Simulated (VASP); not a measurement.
# CrSBr: structure and properties in VASP, part 2 of 13

Aim: relax CrSBr with PBEsol + U, compute its properties on that cell and hold them against experiment. The start is a computed cell from the Materials Project.

VASP 6.6.1, plane waves and PAW; the level of theory is named at each step.

So far, gap on the k-mesh (eV): step 2 (magnetic order: ferromagnetic) 0.787.

## Step 3: Magnetic order: antiferromagnetic within the cell

This step: PBEsol, DFT+U (Cr d 3 eV), spin-polarised from an antiferromagnetic start; plane waves and PAW (Cr_pv, S, Br) (VASP 6.6.1).

Next, a pattern with opposite moments.

The input, INCAR:

```
SYSTEM = CrSBr
PREC = Accurate
ENCUT = 400
EDIFF = 1E-06
NELM = 100
ISMEAR = 0
SIGMA = 0.05
LREAL = .FALSE.
ALGO = Normal
GGA = PS
NBANDS = 34
ISPIN = 2
MAGMOM = 3 -3 0 0 0 0
LDAU = .TRUE.
LDAUTYPE = 2
LDAUL = 2 -1 -1
LDAUU = 3 0 0
LDAUJ = 0 0 0
LDAUPRINT = 1
LASPH = .TRUE.
LMAXMIX = 4
LORBIT = 11
LWAVE = .FALSE.
LCHARG = .FALSE.
KPAR = 8
ISIF = 2
```

The input, POSCAR:

```
CrSBr
1.0
    3.5404561400      0.0000000000      0.0000000000
    0.0000000000      4.7554718500      0.0000000000
    0.0000000000      0.0000000000      8.3940423500
Cr S Br
2 2 2
Direct
    0.5000000000      0.0000000000      0.8787434000
    0.0000000000      0.5000000000      0.1212566000
    0.5000000000      0.5000000000      0.9295014300
    0.0000000000      0.0000000000      0.0704985700
    0.0000000000      0.0000000000      0.6659578600
    0.5000000000      0.5000000000      0.3340421400
```

The input, KPOINTS:

```
Automatic mesh
0
Gamma
6 5 3
0 0 0
```

PAW data sets: Cr_pv, S and Br (PBE family, release 64).

Started as:

```console
> mpirun -np 8 vasp_std
```

Log:

```text
[banner, memory and clock lines left out]
running    8 mpi-ranks, on    1 nodes
 distrk:  each k-point on    1 cores,    8 groups
 distr:  one band on    1 cores,    1 groups

 POSCAR found type information on POSCAR CrS Br
 POSCAR found :  3 types and       6 ions
 [... a notice as in an earlier step ...]

 [... a notice as in an earlier step ...]

 LDA part: xc-table for (Slater+PW92), standard interpolation
 POSCAR, INCAR and KPOINTS ok, starting setup
 FFT: planning ... GRIDC
 FFT: planning ... GRID_SOFT
 FFT: planning ... GRID
 WAVECAR not read
 entering main loop
       N       E                     dE             d eps       ncg     rms          rms(c)
DAV:   1     0.411755431444E+03    0.41176E+03   -0.22082E+04  3648   0.113E+03
DAV:   2     0.317095408356E+01   -0.40858E+03   -0.38843E+03  3598   0.323E+02
DAV:   3    -0.343075775602E+02   -0.37479E+02   -0.36651E+02  3994   0.971E+01
DAV:   4    -0.353284927693E+02   -0.10209E+01   -0.10179E+01  3896   0.161E+01
DAV:   5    -0.353537015405E+02   -0.25209E-01   -0.25198E-01  4550   0.255E+00    0.202E+01
DAV:   6    -0.347418788558E+02    0.61182E+00   -0.43958E+01  3722   0.534E+01    0.201E+01
DAV:   7    -0.333203230124E+02    0.14216E+01   -0.98911E+00  3826   0.381E+01    0.779E+00
DAV:   8    -0.334669930009E+02   -0.14667E+00   -0.12180E+00  3444   0.521E+00    0.407E+00
DAV:   9    -0.334692421375E+02   -0.22491E-02   -0.13852E-01  4210   0.432E+00    0.104E+00
DAV:  10    -0.334758656134E+02   -0.66235E-02   -0.50137E-02  3650   0.192E+00    0.352E-01
DAV:  11    -0.334768695764E+02   -0.10040E-02   -0.19029E-03  4344   0.276E-01    0.168E-01
DAV:  12    -0.334770742678E+02   -0.20469E-03   -0.45877E-04  4032   0.217E-01    0.946E-02
DAV:  13    -0.334771454428E+02   -0.71175E-04   -0.12219E-04  3984   0.584E-02    0.411E-02
DAV:  14    -0.334771630227E+02   -0.17580E-04   -0.24588E-05  3856   0.404E-02    0.188E-02
DAV:  15    -0.334771680224E+02   -0.49997E-05   -0.70656E-06  3526   0.126E-02    0.981E-03
DAV:  16    -0.334771704342E+02   -0.24119E-05   -0.24904E-06  3056   0.935E-03    0.284E-03
DAV:  17    -0.334771711175E+02   -0.68323E-06   -0.59016E-07  1932   0.470E-03
   1 F= -.33477171E+02 E0= -.33477171E+02  d E =-.676599E-20  mag=    -0.0000
```

Wall time 15 s (8 MPI ranks of Intel Xeon 6975P-C (Granite Rapids), shared host); peak memory 2.6 GiB; 1.8 min of CPU time.

Parts of OUTCAR (step 3):

```text
 Found     24 irreducible k-points:

   k-points           NKPTS =     24   k-points in BZ     NKDIM =     24   number of bands    NBANDS=     34

   NELECT =      50.0000    total number of electrons

atom =   1  type =  1  l = 2

 onsite density matrix

spin component  1

  0.9172  0.0000  0.0000  0.0000  0.0000
  0.0000  0.9111  0.0000  0.0000  0.0000
  0.0000  0.0000  0.7798  0.0000 -0.2286
  0.0000  0.0000  0.0000  0.3931  0.0000
  0.0000  0.0000 -0.2286  0.0000  0.5240

spin component  2

  0.0346  0.0000  0.0000  0.0000  0.0000
  0.0000  0.0374  0.0000  0.0000  0.0000
  0.0000  0.0000  0.0742  0.0000  0.0658
  0.0000  0.0000  0.0000  0.2185  0.0000
  0.0000  0.0000  0.0658  0.0000  0.1566

 occupancies and eigenvectors

  o =  0.0346  v =  0.0000  0.0000  0.0000  0.0000  0.0000  1.0000  0.0000  0.0000  0.0000  0.0000      0.0000  0.0000  0.0000  0.0000  0.0000  0.0000  0.0000  0.0000  0.0000  0.0000
  o =  0.0374  v =  0.0000  0.0000  0.0000  0.0000  0.0000  0.0000  1.0000  0.0000  0.0000  0.0000      0.0000  0.0000  0.0000  0.0000  0.0000  0.0000  0.0000  0.0000  0.0000  0.0000
  o =  0.0378  v =  0.0000  0.0000  0.0000  0.0000  0.0000  0.0000  0.0000 -0.8749  0.0000  0.4842      0.0000  0.0000  0.0000  0.0000  0.0000  0.0000  0.0000  0.0000  0.0000  0.0000
  o =  0.1930  v =  0.0000  0.0000  0.0000  0.0000  0.0000  0.0000  0.0000 -0.4842  0.0000 -0.8749      0.0000  0.0000  0.0000  0.0000  0.0000  0.0000  0.0000  0.0000  0.0000  0.0000
  o =  0.2185  v =  0.0000  0.0000  0.0000  0.0000  0.0000  0.0000  0.0000  0.0000 -1.0000  0.0000      0.0000  0.0000  0.0000  0.0000  0.0000  0.0000  0.0000  0.0000  0.0000  0.0000
  o =  0.3899  v =  0.0000  0.0000 -0.5059  0.0000 -0.8626  0.0000  0.0000  0.0000  0.0000  0.0000      0.0000  0.0000  0.0000  0.0000  0.0000  0.0000  0.0000  0.0000  0.0000  0.0000
  o =  0.3931  v =  0.0000  0.0000  0.0000  1.0000  0.0000  0.0000  0.0000  0.0000  0.0000  0.0000      0.0000  0.0000  0.0000  0.0000  0.0000  0.0000  0.0000  0.0000  0.0000  0.0000
  o =  0.9111  v =  0.0000  1.0000  0.0000  0.0000  0.0000  0.0000  0.0000  0.0000  0.0000  0.0000      0.0000  0.0000  0.0000  0.0000  0.0000  0.0000  0.0000  0.0000  0.0000  0.0000
  o =  0.9139  v =  0.0000  0.0000 -0.8626  0.0000  0.5059  0.0000  0.0000  0.0000  0.0000  0.0000      0.0000  0.0000  0.0000  0.0000  0.0000  0.0000  0.0000  0.0000  0.0000  0.0000
  o =  0.9172  v =  1.0000  0.0000  0.0000  0.0000  0.0000  0.0000  0.0000  0.0000  0.0000  0.0000      0.0000  0.0000  0.0000  0.0000  0.0000  0.0000  0.0000  0.0000  0.0000  0.0000

atom =   2  type =  1  l = 2

 onsite density matrix

spin component  1

spin component  2

 occupancies and eigenvectors

  o =  0.0346  v =  1.0000  0.0000  0.0000  0.0000  0.0000  0.0000  0.0000  0.0000  0.0000  0.0000      0.0000  0.0000  0.0000  0.0000  0.0000  0.0000  0.0000  0.0000  0.0000  0.0000
  o =  0.0374  v =  0.0000  1.0000  0.0000  0.0000  0.0000  0.0000  0.0000  0.0000  0.0000  0.0000      0.0000  0.0000  0.0000  0.0000  0.0000  0.0000  0.0000  0.0000  0.0000  0.0000
  o =  0.0378  v =  0.0000  0.0000 -0.8749  0.0000  0.4842  0.0000  0.0000  0.0000  0.0000  0.0000      0.0000  0.0000  0.0000  0.0000  0.0000  0.0000  0.0000  0.0000  0.0000  0.0000
  o =  0.1930  v =  0.0000  0.0000 -0.4842  0.0000 -0.8749  0.0000  0.0000  0.0000  0.0000  0.0000      0.0000  0.0000  0.0000  0.0000  0.0000  0.0000  0.0000  0.0000  0.0000  0.0000
  o =  0.2185  v =  0.0000  0.0000  0.0000 -1.0000  0.0000  0.0000  0.0000  0.0000  0.0000  0.0000      0.0000  0.0000  0.0000  0.0000  0.0000  0.0000  0.0000  0.0000  0.0000  0.0000
  o =  0.3899  v =  0.0000  0.0000  0.0000  0.0000  0.0000  0.0000  0.0000 -0.5059  0.0000 -0.8626      0.0000  0.0000  0.0000  0.0000  0.0000  0.0000  0.0000  0.0000  0.0000  0.0000
  o =  0.3931  v =  0.0000  0.0000  0.0000  0.0000  0.0000  0.0000  0.0000  0.0000  1.0000  0.0000      0.0000  0.0000  0.0000  0.0000  0.0000  0.0000  0.0000  0.0000  0.0000  0.0000
  o =  0.9111  v =  0.0000  0.0000  0.0000  0.0000  0.0000  0.0000  1.0000  0.0000  0.0000  0.0000      0.0000  0.0000  0.0000  0.0000  0.0000  0.0000  0.0000  0.0000  0.0000  0.0000
  o =  0.9139  v =  0.0000  0.0000  0.0000  0.0000  0.0000  0.0000  0.0000 -0.8626  0.0000  0.5059      0.0000  0.0000  0.0000  0.0000  0.0000  0.0000  0.0000  0.0000  0.0000  0.0000
  o =  0.9172  v =  0.0000  0.0000  0.0000  0.0000  0.0000  1.0000  0.0000  0.0000  0.0000  0.0000      0.0000  0.0000  0.0000  0.0000  0.0000  0.0000  0.0000  0.0000  0.0000  0.0000

 E-fermi :   2.6949

 spin component 1
 k-point     1 :       0.0000    0.0000    0.0000
  band No.  band energies     occupation
    ...
     21       0.8187      1.00000
     22       1.5521      1.00000
     23       1.7799      1.00000
     24       2.2713      1.00000
     25       2.3851      1.00000
     26       3.2641      0.00000
     27       4.7974      0.00000
     28       5.0486      0.00000
     29       5.4973      0.00000
     30       5.5669      0.00000
    ...

 k-point     2 :       0.1667    0.0000    0.0000
  band No.  band energies     occupation
    ...
     21       0.6182      1.00000
     22       1.4055      1.00000
     23       1.5896      1.00000
     24       1.8188      1.00000
     25       2.2398      1.00000
     26       3.3409      0.00000
     27       4.3628      0.00000
     28       5.4874      0.00000
     29       5.5139      0.00000
     30       5.5613      0.00000
    ...

 k-point     3 :       0.3333    0.0000    0.0000
  band No.  band energies     occupation
    ...
     21       0.8369      1.00000
     22       1.0572      1.00000
     23       1.1077      1.00000
     24       1.3861      1.00000
     25       1.9404      1.00000
     26       3.3159      0.00000
     27       4.4326      0.00000
     28       5.4764      0.00000
     29       5.4797      0.00000
     30       5.6120      0.00000
    ...

 k-point     4 :       0.5000    0.0000    0.0000
  band No.  band energies     occupation
    ...
     21       0.7563      1.00000
     22       0.7936      1.00000
     23       0.8303      1.00000
     24       1.1836      1.00000
     25       1.7426      1.00000
     26       3.2780      0.00000
     27       4.6807      0.00000
     28       5.3910      0.00000
     29       5.3927      0.00000
     30       5.4873      0.00000
    ...

  Total       -0.6954669      0.0890848     -0.3787503      0.0000000      0.0000000      0.0000000
  in kB       -7.8842987      1.0099275     -4.2937778      0.0000000      0.0000000      0.0000000
  external PRESSURE =      -3.7227163 kB  Pullay stress =       0.0000000 kB

 POSITION                                       TOTAL-FORCE (eV/Angst)
 -----------------------------------------------------------------------------------
      1.77023      0.00000      7.37621         0.000000      0.000000     -0.164971
      0.00000      2.37774      1.01783         0.000000      0.000000      0.164971
      1.77023      2.37774      7.80227         0.000000      0.000000     -0.026428
      0.00000      0.00000      0.59177         0.000000      0.000000      0.026428
      0.00000      0.00000      5.59008         0.000000      0.000000      0.079338
      1.77023      2.37774      2.80396         0.000000      0.000000     -0.079338
 -----------------------------------------------------------------------------------
    total drift:                                0.000000      0.000000      0.000000

  FREE ENERGIE OF THE ION-ELECTRON SYSTEM (eV)
  ---------------------------------------------------
  free  energy   TOTEN  =       -33.4771711175 eV

  energy  without entropy=      -33.4771711175  energy(sigma->0) =      -33.47717112

 total charge
# of ion       s       p       d       tot
------------------------------------------
    1        0.278   6.275   4.021  10.574
    2        0.278   6.275   4.021  10.574
    3        1.324   2.410   0.000   3.735
    4        1.324   2.410   0.000   3.735
    5        1.606   3.230   0.020   4.855
    6        1.606   3.230   0.020   4.855
--------------------------------------------------
tot          6.417  23.831   8.081  38.329

 magnetization (x)
# of ion       s       p       d       tot
------------------------------------------
    1        0.021   0.027   2.996   3.043
    2       -0.021  -0.027  -2.996  -3.043
    3       -0.001   0.027   0.000   0.026
    4        0.001  -0.027   0.000  -0.026
    5       -0.001  -0.040   0.005  -0.037
    6        0.001   0.040  -0.005   0.037
--------------------------------------------------
tot          0.000   0.000  -0.000  -0.000

[... 8 parts as in an earlier step ...]

[... 4 further parts left out ...]
```

This step gave:

* bands: 34
* free energy (TOTEN): -33.48 eV
* Fermi energy: 2.695 eV
* pressure: -0.3723 GPa
* conduction bottom at k: 0, 0, 0.3333
* least direct gap at k: 0, 0, 0
* gap on the k-mesh: 0.8695 eV
* least direct gap on the k-mesh: 0.879 eV

Spin moment in the PAW sphere by atom:

```tsv
atom	spin moment in the PAW sphere (μB)
Cr1	3.04
Cr2	-3.04
S3	0.03
S4	-0.03
Br5	-0.04
Br6	0.04
```

Force by atom:

```tsv
atom	x (eV/Å)	y (eV/Å)	z (eV/Å)	size
Cr1	0.000	0.000	-0.165	0.165
Cr2	0.000	0.000	0.165	0.165
S3	0.000	0.000	-0.026	0.026
S4	0.000	0.000	0.026	0.026
Br5	0.000	0.000	0.079	0.079
Br6	0.000	0.000	-0.079	0.079
```

The energy lies +19.1 meV an atom from the first pattern. The run ends antiferromagnetic with a largest moment of 3.04 μB, and the mesh shows a gap of 0.87 eV.

(Part 2 of 13 ends here.)

[Lines on the potential files, build, host, timing and source positions are cut from VASP's logs without a mark.]

[Logs are printed without paths, hosts, clocks, repeated set-up lines and the standing remarks that a program may print on its own settings, such as how far it seeks lower states.]

[Hosts, paths, dates, database ids (printed as entryN), source tags and the programs' standing remarks are cut or masked in the printed files.]

[A measured line is paired with the nearest computed mode of its activity, which favours agreement.]

[In band tables of VASP the shares of atoms and orbitals are scaled to a sum of 1 inside the atoms' spheres.]
